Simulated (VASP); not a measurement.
All values below come from PBE GGA, VASP's PBE PAW potentials (set 64) (plane waves; VASP).

VASP ran on this input.

### POSCAR
```
HfC(110) slab
1
    3.2861219628     0.0000000000     0.0000000000
    0.0000000000     4.6472789056     0.0000000000
    0.0000000000     0.0000000000    24.8818978350
Hf C
6 6
Direct
  0.0000000000   0.0000000000   0.3410042573
  0.5000000000   0.5000000000   0.3991302287
  0.0000000000   0.0000000000   0.4691374969
  0.5000000000   0.5000000000   0.5308625031
  0.0000000000   0.0000000000   0.6008697713
  0.5000000000   0.5000000000   0.6589957427
  0.5000000000   0.0000000000   0.3981240130
  0.0000000000   0.5000000000   0.3381458526
  0.5000000000   0.0000000000   0.5318015647
  0.0000000000   0.5000000000   0.4681984353
  0.5000000000   0.0000000000   0.6618541474
  0.0000000000   0.5000000000   0.6018759870
```

### KPOINTS
```
kpoints
0
Gamma
  8 6 1
```

### INCAR
```
SYSTEM = HfC(110) slab
PREC = Normal; ENCUT = 450; LREAL = .FALSE.
LASPH = .TRUE.
EDIFF = 1E-6; NELM = 100; NELMIN = 4
ALGO = Normal; LMAXMIX = 6
ISMEAR = 1; SIGMA = 0.1
GGA = PE
LWAVE = .FALSE.; LCHARG = .FALSE.; LORBIT = 11
LVHAR = .TRUE.
DIPOL = 0.5 0.5 0.5
LDIPOL = .TRUE.; IDIPOL = 3
```

POTCAR, in this order: Hf_pv C (PBE.64 set). Program: vasp_std. Read from the step before: WAVECAR.

The run wrote:

File OSZICAR:
```
       N       E                     dE             d eps       ncg     rms          rms(c)
DAV:   1    -0.119455772665E+03   -0.11946E+03   -0.74846E-04  2510   0.119E-01    0.937E-02
DAV:   2    -0.119455674403E+03    0.98262E-04   -0.17255E-03  2610   0.172E-01    0.912E-02
DAV:   3    -0.119455601067E+03    0.73336E-04   -0.24019E-04  2594   0.620E-02    0.255E-02
DAV:   4    -0.119455601615E+03   -0.54823E-06   -0.19654E-05  2252   0.140E-02    0.165E-02
DAV:   5    -0.119455601892E+03   -0.27643E-06   -0.68661E-07  1376   0.361E-03
   1 F= -.11945560E+03 E0= -.11945581E+03  d E =0.620753E-03
```

### OUTCAR
```
------------------------ aborting loop because EDIFF is reached ----------------------------------------
  FORCE on cell =-STRESS in cart. coord.  units (eV):
  Direction    XX          YY          ZZ          XY          YZ          ZX
  --------------------------------------------------------------------------------------
  Total        6.5532851     -9.1084005     -0.2670151      0.0000000      0.0000000      0.0000000
  in kB       27.6314532    -38.4049126     -1.1258498      0.0000000      0.0000000      0.0000000
  external PRESSURE =      -3.9664364 kB  Pullay stress =       0.0000000 kB
  volume of cell :      379.98
      direct lattice vectors                 reciprocal lattice vectors
     3.286121963  0.000000000  0.000000000     0.304310069  0.000000000  0.000000000
     0.000000000  4.647278906  0.000000000     0.000000000  0.215179683  0.000000000
     0.000000000  0.000000000 24.881897835     0.000000000  0.000000000  0.040189860
 POSITION                                       TOTAL-FORCE (eV/Angst)
 -----------------------------------------------------------------------------------
      0.00000      0.00000      8.48483         0.000000      0.000000      0.010003
      1.64306      2.32364      9.93112         0.000000      0.000000     -0.009500
      0.00000      0.00000     11.67303         0.000000      0.000000     -0.011033
      1.64306      2.32364     13.20887         0.000000      0.000000      0.011033
      0.00000      0.00000     14.95078         0.000000      0.000000      0.009500
      1.64306      2.32364     16.39706         0.000000      0.000000     -0.010003
      1.64306      0.00000      9.90608         0.000000      0.000000      0.003163
      0.00000      2.32364      8.41371         0.000000      0.000000      0.005446
      1.64306      0.00000     13.23223         0.000000      0.000000      0.019606
      0.00000      2.32364     11.64967         0.000000      0.000000     -0.019606
      1.64306      0.00000     16.46819         0.000000      0.000000     -0.005446
      0.00000      2.32364     14.97582         0.000000      0.000000     -0.003163
 -----------------------------------------------------------------------------------
    total drift:                                0.000000      0.000000      0.000000
  FREE ENERGIE OF THE ION-ELECTRON SYSTEM (eV)
  ---------------------------------------------------
  free  energy   TOTEN  =      -119.4556018917 eV

  energy  without entropy=     -119.4562226449  energy(sigma->0) =     -119.45580881

 total charge

# of ion       s       p       d       tot
------------------------------------------
    1        0.338   6.462   1.706   8.507
    2        0.323   6.628   1.692   8.643
    3        0.312   6.615   1.669   8.597
    4        0.312   6.615   1.669   8.597
    5        0.323   6.628   1.692   8.643
    6        0.338   6.462   1.706   8.507
    7        0.878   1.545   0.000   2.422
    8        0.900   1.415   0.000   2.315
    9        0.878   1.516   0.000   2.393
   10        0.878   1.516   0.000   2.393
   11        0.900   1.415   0.000   2.315
   12        0.878   1.545   0.000   2.422
--------------------------------------------------
tot          7.258  48.363  10.134  65.756
```
(Selected blocks of OUTCAR.)

At this cut-off the stress carries a Pulay error, which pulls relaxed volumes low.

The cell is a thin slab with vacuum, built from HfC (rock salt): (110) face.
